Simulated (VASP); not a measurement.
# HfRu (Pm-3m) in VASP: notebook, part 2 of 2

VASP 6.6.1. The steps go on from the part before.

**3. Single point, r2SCAN**

This run uses another cell than the first one, of 14.65 Å³/atom.

POSCAR reads:

```
HfRu
1.0
    3.0829418077      0.0000000000      0.0000000000
    0.0000000000      3.0829418077      0.0000000000
    0.0000000000      0.0000000000      3.0829418077
Hf Ru
1 1
Direct
    0.0000000000      0.0000000000      0.0000000000
    0.5000000000      0.5000000000      0.5000000000
```

INCAR.step1 reads:

```
SYSTEM = HfRu
ALGO = Normal
EDIFF = 1E-4
ENCUT = 520
GGA = PE
ISMEAR = 1
LASPH = .TRUE.
LCHARG = .FALSE.
LREAL = .FALSE.
LWAVE = .TRUE.
NBANDS = 19
NELM = 60
PREC = Accurate
SIGMA = 0.05
```

INCAR.step2 reads:

```
SYSTEM = HfRu
ALGO = Normal
EDIFF = 1E-6
ENCUT = 520
ISIF = 2
ISMEAR = 1
ISTART = 1
LASPH = .TRUE.
LCHARG = .FALSE.
LMIXTAU = .TRUE.
LREAL = .FALSE.
LWAVE = .FALSE.
METAGGA = R2SCAN
NBANDS = 19
NELM = 60
PREC = Accurate
SIGMA = 0.05
```

KPOINTS reads:

```
k-points
0
G
  7 7 7
  0 0 0
```

Potentials or basis: VASP PAW PBE potentials, release 64 (Hf_pv, Ru_pv).

Launch:

```bash
$ cat potpaw_PBE.64/Hf_pv/POTCAR potpaw_PBE.64/Ru_pv/POTCAR > POTCAR
$ cp INCAR.step1 INCAR
$ mpirun -np 1 vasp_std > vasp.out
$ cp INCAR.step2 INCAR
$ mpirun -np 1 vasp_std > vasp.out
```

Run time: 20 s. Hardware: 1 thread of Intel Xeon Platinum 8559C (Emerald Rapids), shared host; peak memory 0.14 GiB.

It converged, with:

```yaml
Free_energy: -71.9291 eV
Pressure: 39.0 GPa
Band_gap_on_the_k_mesh: zero (bands 12 and 13 overlap by 1.43 eV)
```

Levels at points of the mesh, in eV from the Fermi level:
```
           k point  band 10  band 11  band 12  band 13  band 14  band 15
(0.00, 0.00, 0.00)    -2.06    -2.06    -2.06     2.64     2.64     6.91
```

Caveat: the cell is squeezed below the rest volume of this level; the PAW data sets were made with another functional, which shifts forces and pressure a little; spin-orbit coupling is left out, which moves the levels of the heavy elements.

**4. Single point, r2SCAN**

This run uses another cell than the first one, of 15.56 Å³/atom.

POSCAR reads:

```
HfRu
1.0
    3.1454179653      0.0000000000      0.0000000000
    0.0000000000      3.1454179653      0.0000000000
    0.0000000000      0.0000000000      3.1454179653
Hf Ru
1 1
Direct
    0.0000000000      0.0000000000      0.0000000000
    0.5000000000      0.5000000000      0.5000000000
```

INCAR.step1 reads:

```
SYSTEM = HfRu
PREC = Accurate
ENCUT = 520
ISMEAR = 1
SIGMA = 0.05
LREAL = .FALSE.
LASPH = .TRUE.
NELM = 60
NBANDS = 19
GGA = PE
ALGO = Normal
EDIFF = 1E-4
LWAVE = .TRUE.
LCHARG = .FALSE.
```

INCAR.step2 reads:

```
SYSTEM = HfRu
PREC = Accurate
ENCUT = 520
EDIFF = 1E-6
ISMEAR = 1
SIGMA = 0.05
LREAL = .FALSE.
LASPH = .TRUE.
NELM = 60
ALGO = Normal
ISIF = 2
LWAVE = .FALSE.
LCHARG = .FALSE.
METAGGA = R2SCAN
LMIXTAU = .TRUE.
NBANDS = 19
ISTART = 1
```

KPOINTS reads:

```
Automatic mesh
0
G
  7 7 7
  0 0 0
```

Launch:

```bash
$ cat potpaw_PBE.64/Hf_pv/POTCAR potpaw_PBE.64/Ru_pv/POTCAR > POTCAR
$ cp INCAR.step1 INCAR
$ mpirun -np 1 vasp_std > vasp.out
$ cp INCAR.step2 INCAR
$ mpirun -np 1 vasp_std > vasp.out
```

Run time: 22 s. Hardware: 1 thread of Intel Xeon Platinum 8559C (Emerald Rapids), shared host; peak memory 0.14 GiB.

The run converged. Its results:

```
Free energy            : -72.2529 eV
Pressure               : 19.0 GPa
Band gap on the k mesh : zero (bands 12 and 13 overlap by 1.06 eV)
```

Levels at points of the mesh, in eV from the Fermi level:
```tsv
k point	band 10	band 11	band 12	band 13	band 14	band 15
(0.00, 0.00, 0.00)	-2.03	-2.03	-2.03	2.41	2.41	6.37
```

Caveat: the cell is squeezed below the rest volume of this level; the PAW data sets were made with another functional, which shifts forces and pressure a little; spin-orbit coupling is left out, which moves the levels of the heavy elements.

**5. Single point, r2SCAN**

This run uses another cell than the first one, of 16.89 Å³/atom.

POSCAR reads:

```
HfRu
1.0
    3.2325633302      0.0000000000      0.0000000000
    0.0000000000      3.2325633302      0.0000000000
    0.0000000000      0.0000000000      3.2325633302
Hf Ru
1 1
Direct
    0.0000000000      0.0000000000      0.0000000000
    0.5000000000      0.5000000000      0.5000000000
```

INCAR.step1 reads:

```
  ALGO = Normal
  EDIFF = 1E-4
  ENCUT = 520
  GGA = PE
  ISMEAR = 1
  LASPH = True
  LCHARG = False
  LREAL = False
  LWAVE = True
  NBANDS = 19
  NELM = 60
  PREC = Accurate
  SIGMA = 0.05
```

INCAR.step2 reads:

```
  ALGO = Normal
  EDIFF = 1E-6
  ENCUT = 520
  ISIF = 2
  ISMEAR = 1
  ISTART = 1
  LASPH = True
  LCHARG = False
  LMIXTAU = True
  LREAL = False
  LWAVE = False
  METAGGA = R2SCAN
  NBANDS = 19
  NELM = 60
  PREC = Accurate
  SIGMA = 0.05
```

KPOINTS reads:

```
k-points
0
Gamma
  7 7 7
```

Potentials or basis: VASP PAW PBE potentials, release 64 (Hf_pv, Ru_pv).

Launch:

```bash
$ cat potpaw_PBE.64/Hf_pv/POTCAR potpaw_PBE.64/Ru_pv/POTCAR > POTCAR
$ cp INCAR.step1 INCAR
$ mpirun -np 1 vasp_std > vasp.out
$ cp INCAR.step2 INCAR
$ mpirun -np 1 vasp_std > vasp.out
```

OUTCAR:

```text
EDIFF = 1E-6
   ENCUT = 520
   ISIF = 2
   ISMEAR = 1
   ISTART = 1
   LASPH = True
   LREAL = False
   METAGGA = R2SCAN
   NELM = 60
   PREC = Accurate

 ion  position               nearest neighbor table
   1  0.000  0.000  0.000-   2 2.80   2 2.80   2 2.80   2 2.80   2 2.80   2 2.80   2 2.80   2 2.80

   2  0.500  0.500  0.500-   1 2.80   1 2.80   1 2.80   1 2.80   1 2.80   1 2.80   1 2.80   1 2.80

  LATTYP: Found a simple cubic cell.
 ALAT       =     3.2325633302

[... 621 lines left out ...]

------------------------ aborting loop because EDIFF is reached ----------------------------------------

  FORCE on cell =-STRESS in cart. coord.  units (eV):
  Direction    XX          YY          ZZ          XY          YZ          ZX
  --------------------------------------------------------------------------------------
  -------------------------------------------------------------------------------------
  Total       -0.2166804     -0.2166804     -0.2166804      0.0000000      0.0000000     -0.0000000
  in kB      -10.2775398    -10.2775398    -10.2775398      0.0000000      0.0000000     -0.0000000
  external PRESSURE =     -10.2775398 kB  Pullay stress =       0.0000000 kB

 VOLUME and BASIS-vectors are now :
 -----------------------------------------------------------------------------
  energy-cutoff  :      520.00
  volume of cell :       33.78
      direct lattice vectors                 reciprocal lattice vectors
     3.232563330  0.000000000  0.000000000     0.309352021  0.000000000  0.000000000
     0.000000000  3.232563330  0.000000000     0.000000000  0.309352021  0.000000000
     0.000000000  0.000000000  3.232563330     0.000000000  0.000000000  0.309352021

 POSITION                                       TOTAL-FORCE (eV/Angst)
 -----------------------------------------------------------------------------------
      0.00000      0.00000      0.00000         0.000000      0.000000      0.000000
      1.61628      1.61628      1.61628         0.000000      0.000000      0.000000
 -----------------------------------------------------------------------------------
    total drift:                                0.000000      0.000000     -0.000000

  FREE ENERGIE OF THE ION-ELECTRON SYSTEM (eV)
  ---------------------------------------------------
  free  energy   TOTEN  =       -72.3944346837 eV

  energy  without entropy=      -72.3939412236  energy(sigma->0) =      -72.39427020
```

Run time: 20 s. Hardware: 1 thread of Intel Xeon Platinum 8559C (Emerald Rapids), shared host; peak memory 0.15 GiB.

What came out:

| Property | Result |
| --- | --- |
| Free energy | -72.3944 eV |
| Pressure | -1.0 GPa |
| Band gap on the k mesh | zero (bands 12 and 13 overlap by 0.63 eV) |

Caveat: the PAW data sets were made with another functional, which shifts forces and pressure a little; spin-orbit coupling is left out, which moves the levels of the heavy elements.

**6. The runs side by side**

| cell | gap on the mesh (eV) | pressure (GPa) |
| --- | --- | --- |
| a = 3.025 Å, 2 atoms | none | 59.2 |
| a = 3.083 Å, 2 atoms | none | 39.0 |
| a = 3.145 Å, 2 atoms | none | 19.0 |
| a = 3.233 Å, 2 atoms | none | -1.0 |

Alike in all rows: task single point; level r2SCAN; potentials or basis VASP PAW PBE potentials, release 64 (Hf_pv, Ru_pv); no spin polarisation; k mesh 7 × 7 × 7; cutoff (eV) 520; smearing methfessel-paxton 0.05 eV.

Caveats: the PAW data sets were made with another functional, which shifts forces and pressure a little; spin-orbit coupling is left out, which moves the levels of the heavy elements; the cell is squeezed below the rest volume of this level (at least some runs).

Total energies depend on the potentials used, so only differences within one code and one set of settings carry meaning.
